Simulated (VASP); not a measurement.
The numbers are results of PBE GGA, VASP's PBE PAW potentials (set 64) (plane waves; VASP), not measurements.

The input files of a VASP run:

INCAR:
```
ALGO = Normal
EDIFF = 1E-6
EDIFFG = -0.02
ENCUT = 620
GGA = PE
IBRION = 2
ISIF = 3
ISMEAR = 0
LASPH = .TRUE.
LCHARG = .FALSE.
LMAXMIX = 4
LREAL = .FALSE.
LWAVE = .FALSE.
NELM = 100
NSW = 40
PREC = Accurate
PSTRESS = 200
SIGMA = 0.05
SYSTEM = BAs
```

File KPOINTS:
```
Automatic mesh
0
Gamma
10 10 10
0 0 0
```

**POSCAR**
```
BAs
1
    0.0000000000     2.3153780120     2.3153780120
    2.3153780120     0.0000000000     2.3153780120
    2.3153780120     2.3153780120     0.0000000000
B As
1 1
Direct
  0.0000000000   0.0000000000   0.0000000000
  0.2500000000   0.2500000000   0.2500000000
```

POTCAR, in this order: B As (PBE.64 set). Program: vasp_std.

**Question.** Estimate the energy per atom (σ→0), without the pressure–volume term.

**Answer.** 
- energy per atom (σ→0): -5.620 eV/atom

File OSZICAR:
```
...
DAV:   6    -0.113330514444E+02    0.74530E+00   -0.21928E+00   800   0.809E+00    0.279E+00
DAV:   7    -0.112478346911E+02    0.85217E-01   -0.29887E-01  1056   0.328E+00    0.103E+00
DAV:   8    -0.112396577927E+02    0.81769E-02   -0.22906E-02   808   0.110E+00    0.135E-01
DAV:   9    -0.112400038346E+02   -0.34604E-03   -0.55202E-04   952   0.205E-01    0.813E-02
DAV:  10    -0.112401748595E+02   -0.17102E-03   -0.27337E-04   888   0.125E-01    0.186E-02
DAV:  11    -0.112401789375E+02   -0.40781E-05   -0.89780E-06  1072   0.246E-02    0.167E-02
DAV:  12    -0.112401782310E+02    0.70653E-06   -0.22614E-06   800   0.107E-02
   1 F= -.81412243E+01 E0= -.81412243E+01  d E =-.814122E+01
```

The compound is BAs in the zinc blende structure. It was relaxed first under an external pressure of 20 GPa. With PSTRESS set, F and E0 in the last line of OSZICAR include the pressure–volume term, while the DAV lines give the energy without it.
